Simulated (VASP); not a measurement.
```
CELL_PARAMETERS angstrom
      2.97744     0.00000     0.00000
      0.00000     3.01322     0.00000
      0.00000     0.00000     3.04792
ATOMIC_POSITIONS crystal
  Al 0.50000 0.50000 0.50000
  Ru 0.02545 0.00000 0.00000
```

The base run (VASP): PBE GGA, plane waves, VASP's PBE PAW potentials (set 64). Run with 400 eV cut-off, 11×11×11 Γ-centred mesh, first-order Methfessel-Paxton smearing of 0.10 eV, potentials Al Ru_pv.

The base run took about 10 core-seconds. Times come from single runs on busy shared machines, so they are rough: good to a factor of about 2.

Pressures at a finite cut-off hold a Pulay part. With the base run's potentials, the pressure is -1.81 GPa at 400 eV, -1.36 GPa at 520 eV and -1.31 GPa at 800 eV.

```
setting                                          cost over the base run  electronic steps  bands  pressure (GPa)
-----------------------------------------------  ----------------------  ----------------  -----  --------------
ENCUT = 520, POTCAR Al Ru (PBE.64 set)             within a factor of 2                12      9           -1.27
base run                                                      reference                12     12           -1.81
ENCUT = 520, POTCAR Al_GW Ru_pv (PBE.64 set)       within a factor of 2                11     12           -1.50
ENCUT = 520, POTCAR Al Ru_sv (PBE.64 set)          within a factor of 2                12     13           -1.60
ENCUT = 520                                        within a factor of 2                12     12           -1.36
ENCUT = 800                                               about 3 times                12     12           -1.31
ENCUT = 800, POTCAR Al_sv_GW Ru_pv (PBE.64 set)           about 7 times                15     16           -1.56
```

Left out are runs that failed, have no time on record or changed the cell.

The compound is RuAl in the CsCl type structure. The cell was not relaxed at this level, it is distorted from the ideal structure.
